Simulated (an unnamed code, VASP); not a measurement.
# PtS2: VASP beside the unnamed code, part 3 of 3

Aim: how closely do two programs agree when they are given the same cell, functional and k mesh? The cell is taken from a series of runs on this material, whose earlier steps may have relaxed, scaled, displaced or heated it; both programs get it as it stands.

VASP 6.6.1 and the unnamed code.

So far: The starting structure; the unnamed code: zone-centre phonons, PBEsol, pair 1; VASP: zone-centre phonons, PBEsol, pair 1; Differences; the unnamed code: zone-centre phonons, PBEsol, pair 2.

**6. VASP: zone-centre phonons, PBEsol, pair 2**

Level of this step: PBEsol; plane waves and PAW (Pt, S) (VASP).

The same cell, functional and mesh now go to VASP, with its own data sets.

INCAR

```
SYSTEM = PtS2
PREC = Accurate
ENCUT = 500
EDIFF = 1E-08
NELM = 120
ISMEAR = 0
SIGMA = 0.01
LREAL = .FALSE.
ALGO = Normal
GGA = PS
NBANDS = 17
LASPH = .TRUE.
LORBIT = 11
LWAVE = .FALSE.
LCHARG = .FALSE.
ISIF = 2
IBRION = 8
GGA_COMPAT = .FALSE.
EFERMI = MIDGAP
NELMDL = -8
KPAR = 2
```

POSCAR

```
PtS2
1.0
    3.4651317114      0.0000000000      0.0000000000
   -1.7325658557      3.0008920895      0.0000000000
    0.0000000000      0.0000000000     29.5040000000
Pt S
1 2
Direct
    0.0000000000      0.0000000000      0.3389370933
    0.3333333333      0.6666666667      0.3816078025
    0.6666666667      0.3333333333      0.2962663841
```

KPOINTS

```
Automatic mesh
0
Gamma
9 9 1
0 0 0
```

PAW data sets: Pt and S (PBE family, release 64).

Launch:

```console
$ mpirun -np 2 vasp_std
```

Numbers of over 12 decimals in the logs are rounded to 6 here.

The log of the run:

```text
[banner, memory and clock lines left out]
running    2 mpi-ranks, on    1 nodes
[...]
[... a notice as in an earlier step ...]

 LDA part: xc-table for (Slater+PW92), standard interpolation
 POSCAR, INCAR and KPOINTS ok, starting setup
[...]
entering main loop
       N       E                     dE             d eps       ncg     rms          rms(c)
DAV:   1     0.175339459721E+03    0.17534E+03   -0.70274E+03   408   0.895E+02
DAV:   2     0.255226726693E+01   -0.17279E+03   -0.16042E+03   639   0.166E+02
DAV:   3    -0.178691364520E+02   -0.20421E+02   -0.20303E+02   537   0.729E+01
DAV:   4    -0.182697549756E+02   -0.40062E+00   -0.39994E+00   572   0.119E+01
[...]
DAV:  30    -0.169097239262E+02   -0.17874E-06   -0.95808E-09   428   0.320E-04    0.177E-03
DAV:  31    -0.169097239411E+02   -0.14920E-07   -0.16908E-08   430   0.556E-04    0.271E-04
DAV:  32    -0.169097239492E+02   -0.80313E-08   -0.88406E-10   468   0.201E-04
   1 F= -.16909724E+02 E0= -.16909724E+02  d E =0.000000E+00
[...]
RMM:  11    -0.965215483122E-01   -0.11911E-06   -0.10511E-08  2660   0.308E-05    0.647E-06
RMM:  12    -0.965215853582E-01   -0.37046E-07    0.72847E-08  2475   0.228E-05    0.193E-06
RMM:  13    -0.965215952971E-01   -0.99390E-08    0.72602E-08  2583   0.197E-05    0.832E-07
 first order change of Fermi-energy   0.25076E-03
 force on displaced ion       2 direction 1 : -10.322  -0.000   0.001
 Linear response progress:
  Degree of freedom:   4/  4
       N       E                     dE             d eps       ncg     rms          rms(c)
RMM:   1    -0.147708262442E+00   -0.14771E+00    0.96892E-04   956   0.200E+00
RMM:   2    -0.144601964804E+00    0.31063E-02   -0.27683E-03   677   0.334E-01    0.269E-01
RMM:   3    -0.144378984711E+00    0.22298E-03   -0.31801E-04   728   0.932E-02    0.160E-01
RMM:   4    -0.144356787824E+00    0.22197E-04   -0.19870E-04   736   0.740E-02    0.489E-02
[...]
RMM:  24    -0.144383195770E+00    0.83902E-11   -0.12118E-07   670   0.188E-05    0.118E-07
RMM:  25    -0.144383196080E+00   -0.30969E-09   -0.11845E-07   682   0.188E-05    0.150E-07
RMM:  26    -0.144383196134E+00   -0.54109E-10   -0.12370E-07   691   0.188E-05    0.416E-08
 first order change of Fermi-energy  -0.24087E+00
 force on displaced ion       2 direction 3 :  -0.000  -0.000 -11.639
 Linear response finished
```

From OUTCAR (step 6):

```text
  Total        1.4236020      1.4236020     -0.0908577     -0.0000000      0.0000000     -0.0000000
  in kB        7.4344382      7.4344382     -0.4744836     -0.0000000      0.0000000     -0.0000000
  external PRESSURE =       4.7981309 kB  Pullay stress =       0.0000000 kB

 POSITION                                       TOTAL-FORCE (eV/Angst)
 -----------------------------------------------------------------------------------
      0.00000      0.00000     10.00000         0.000000     -0.000000      0.000000
     -0.00000      2.00059     11.25896        -0.000000      0.000000     -0.024359
      1.73257      1.00030      8.74104         0.000000     -0.000000      0.024359
 -----------------------------------------------------------------------------------
    total drift:                               -0.000000      0.000000     -0.000008

[... 1 part as in an earlier step ...]

[... 1 further part left out ...]
```

**7. Comparison**

What differs besides the data sets and the points named for the pairs above, as far as they apply: the data sets hold 30 valence electrons in the unnamed code (on its PAW soft_1 files) and 22 in VASP. Total energies have different zeros and are not compared.

Both answers:

| quantity | unnamed code | VASP | difference |
| --- | --- | --- | --- |
| optical mode 1 to 2 (cm⁻¹) | 302.8 | 302.3 | +0.16 % |
| optical mode 3 (cm⁻¹) | 324.8 | 325.6 | -0.25 % |
| optical mode 4 to 5 (cm⁻¹) | 333.2 | 333.5 | -0.08 % |
| optical mode 6 (cm⁻¹) | 343.3 | 343.0 | +0.07 % |

Modes are paired by rising frequency, not by their patterns, so a pair may set unlike modes beside each other; they are those without the splitting of longitudinal modes. Where the cell holds vacuum, a pressure given here is an average over it and none of the material.

**8. VASP: zone-centre phonons, PBEsol, pair 3**

Second derivatives magnify differences that forces hide, and they need a tight electronic threshold.

INCAR is that of step 6.

POSCAR

```
PtS2
1.0
    3.4297732245      0.0000000000      0.0000000000
   -1.7148866123      3.0621347853      0.0000000000
    0.0000000000      0.0000000000     29.5040000000
Pt S
1 2
Direct
    0.0000000000      0.0000000000      0.3389370933
    0.3298253580      0.6596507160      0.3812565051
    0.6701746420      0.3403492840      0.2966176815
```

KPOINTS is that of step 6.

Launch:

```console
$ mpirun -np 2 vasp_std
```

The log of the run:

```text
[... set-up lines as in an earlier step ...]
 entering main loop
       N       E                     dE             d eps       ncg     rms          rms(c)
DAV:   1     0.178251234236E+03    0.17825E+03   -0.70446E+03   850   0.898E+02
DAV:   2     0.156503109921E+01   -0.17669E+03   -0.16608E+03  1423   0.167E+02
DAV:   3    -0.179211728210E+02   -0.19486E+02   -0.19312E+02  1096   0.717E+01
DAV:   4    -0.182769175976E+02   -0.35574E+00   -0.35509E+00  1143   0.115E+01
[...]
DAV:  29    -0.169132021493E+02   -0.41022E-06   -0.28559E-08   928   0.614E-04    0.266E-03
DAV:  30    -0.169132023446E+02   -0.19530E-06   -0.18523E-08   878   0.587E-04    0.202E-03
DAV:  31    -0.169132023526E+02   -0.80049E-08   -0.22441E-08   914   0.673E-04
   1 F= -.16913202E+02 E0= -.16913202E+02  d E =0.000000E+00
 Linear response reoptimize wavefunctions to high precision
DAV:   1    -0.169132023698E+02   -0.17224E-07   -0.19794E-09   963   0.272E-04
DAV:   2    -0.169132023699E+02   -0.10186E-09   -0.12864E-10   879   0.108E-04
[...]
RMM:  12    -0.970919431174E-01   -0.60959E-07   -0.35012E-08  1619   0.182E-05    0.607E-06
RMM:  13    -0.970919732180E-01   -0.30101E-07    0.32823E-08  1488   0.189E-05    0.164E-06
RMM:  14    -0.970919774887E-01   -0.42707E-08    0.32260E-08  1571   0.104E-05    0.135E-06
 first order change of Fermi-energy  -0.85050E+00
 force on displaced ion       2 direction 2 :   0.000  -9.998   0.066
 Linear response progress:
  Degree of freedom:   6/  6
       N       E                     dE             d eps       ncg     rms          rms(c)
RMM:   1    -0.147364318122E+00   -0.14736E+00   -0.17457E-03  2009   0.200E+00
RMM:   2    -0.144021048668E+00    0.33433E-02   -0.27494E-03  1412   0.338E-01    0.265E-01
RMM:   3    -0.143802541468E+00    0.21851E-03   -0.30200E-04  1511   0.926E-02    0.158E-01
RMM:   4    -0.143771027809E+00    0.31514E-04   -0.17224E-04  1537   0.717E-02    0.448E-02
[...]
RMM:  22    -0.143806738309E+00    0.24814E-09   -0.14302E-07  1435   0.125E-05    0.257E-07
RMM:  23    -0.143806737706E+00    0.60302E-09   -0.13998E-07  1409   0.124E-05    0.125E-07
RMM:  24    -0.143806738251E+00   -0.54492E-09   -0.13725E-07  1409   0.124E-05    0.976E-08
 first order change of Fermi-energy  -0.21846E+00
 force on displaced ion       2 direction 3 :  -0.000   0.066 -11.587
 Linear response finished
```

OUTCAR, selected parts (step 8):

```text
  Total        1.6505068      0.3957184     -0.0889760     -0.0000000      0.0015258     -0.0000000
  in kB        8.5340913      2.0460970     -0.4600582     -0.0000000      0.0078891     -0.0000000
  external PRESSURE =       3.3733767 kB  Pullay stress =       0.0000000 kB

 POSITION                                       TOTAL-FORCE (eV/Angst)
 -----------------------------------------------------------------------------------
      0.00000      0.00000     10.00000         0.000000      0.000000      0.000000
     -0.00000      2.01994     11.24859        -0.000000      0.000664     -0.023872
      1.71489      1.04220      8.75141         0.000000     -0.000664      0.023872
 -----------------------------------------------------------------------------------
    total drift:                               -0.000000     -0.000000     -0.000006

[... 2 further parts left out ...]
```

**9. The unnamed code: zone-centre phonons, PBEsol, pair 3**

The same cell, functional and mesh now go to the unnamed code, which takes its cutoff from its data sets.

The cell is taken from a series of runs on this material, whose earlier steps may have relaxed, scaled, displaced or heated it; both programs get it as it stands.

input.yaml

```yaml
crystal:
  lattice:
    - [3.4297732245, 0.0, 0.0]
    - [-1.7148866123, 3.0621347853, 0.0]
    - [0.0, 0.0, 29.504]
  atoms:
    - { symbol: Pt, position: [0.0, 0.0, 0.3389370933] }
    - { symbol: S, position: [0.329825358, 0.659650716, 0.3812565051] }
    - { symbol: S, position: [0.670174642, 0.340349284, 0.2966176815] }
  periodic: [true, true, false]
kpoints:
  mp_grid: { grid: [9, 9, 1] }
hamiltonian:
  xc: pbesol
  pseudopotentials: { kind: paw, paw: { folder: soft_1 }, xc_functional: pbe }
scf:
  occupations: { method: fixed }
output:
  eigenvalues: true
phonons:
  method: dfpt
```

Launch:

```console
$ dft run input.yaml --threads 4 --pin off --max-ram 16384MiB --backend cpu --events-out ev --progress --plain --runs-dir out
```

The log of the run:

```text
[...]
Crystal: 3 atoms, lattice volume = 309.864 Å³
Basis set: ecut = 420 eV, 6009 PW (Γ), exchange–correlation on 48×48×400 points (8 copies of the dense FFT grid, shifted against one another)
Bands: 19, of which v1, the nominal top of the filled ones, is band 15 counted from 1 (14 counted from 0)
Symmetry: 4 space group operations
[...]
k-point 2: bands = [... 11 lower, -8.4512, -6.7229, -6.5076, -6.4450, -4.5428, -3.4198, 0.1091, 0.3223]
  k-point 24: bands = [... 11 lower, -8.2503, -8.0662, -7.4585, -6.4385, -4.5101, -3.5039, 0.4337, 1.1173]
[...]
ASR residual: 2.617e-4 → 0.000e0 eV/Å²; symmetrization residual: 7.961e-6 eV/Å²
[...]
ASR residual per site (eV/Å²): 2.62e-4 1.46e-5 1.74e-5
  Γ frequencies (cm⁻¹): 0.00 0.00 0.00 299.82 303.82 324.69 325.54 334.07 341.47
[...]
[key lines of the parts left out:]
SCF converged after 11 iterations
Free energy (F): -14156.354414 eV
Fermi energy:    -6.313195 eV
```

The job ended after 42 s (4 threads of Arm Neoverse V2, shared host; peak memory 0.93 GiB).

**10. Differences**

What differs besides the data sets and the points named for the pairs above, as far as they apply: the data sets hold 30 valence electrons in the unnamed code (on its PAW soft_1 files) and 22 in VASP. Total energies have different zeros and are not compared.

Both answers:

| quantity | unnamed code | VASP | difference |
| --- | --- | --- | --- |
| optical mode 1 (cm⁻¹) | 299.8 | 299.4 | +0.13 % |
| optical mode 2 (cm⁻¹) | 303.8 | 303.5 | +0.12 % |
| optical mode 3 (cm⁻¹) | 324.7 | 325.5 | -0.24 % |
| optical mode 4 (cm⁻¹) | 325.5 | 326.0 | -0.15 % |
| optical mode 5 (cm⁻¹) | 334.1 | 334.4 | -0.11 % |
| optical mode 6 (cm⁻¹) | 341.5 | 341.6 | -0.04 % |

Modes are paired by rising frequency, not by their patterns, so a pair may set unlike modes beside each other; they are those without the splitting of longitudinal modes. Where the cell holds vacuum, a pressure given here is an average over it and none of the material.

**11. Results**

| Quantity | Value |
| --- | --- |
| r.m.s. difference of the optical zone-centre modes, each program's sorted by frequency (zone-centre phonons, PBEsol, pair 1) | 0.45 cm⁻¹ |
| r.m.s. difference of the optical zone-centre modes, each program's sorted by frequency (zone-centre phonons, PBEsol, pair 2) | 0.46 cm⁻¹ |
| r.m.s. difference of the optical zone-centre modes, each program's sorted by frequency (zone-centre phonons, PBEsol, pair 3) | 0.47 cm⁻¹ |

The r.m.s. difference of the optical zone-centre modes, each program's sorted by frequency is 0.45 cm⁻¹ (zone-centre phonons, PBEsol, pair 1). The data sets hold unlike numbers of valence electrons (30 in the unnamed code and 22 in VASP), so part of the differences may come from the potentials. Such differences can come from data sets, numerical settings and the points named under the comparisons, not from the functional's error against experiment.

[Lines on the potential files, build, host, timing and source positions are cut from VASP's logs without a mark.]

[Logs are printed without paths, hosts, clocks, repeated set-up lines and the standing remarks that a program may print on its own settings, such as how far it seeks lower states.]

[Hosts, paths, dates, database ids (printed as entryN), source tags and the programs' standing remarks are cut or masked in the printed files.]

[VASP runs that did not converge can be left out without a line of their own.]
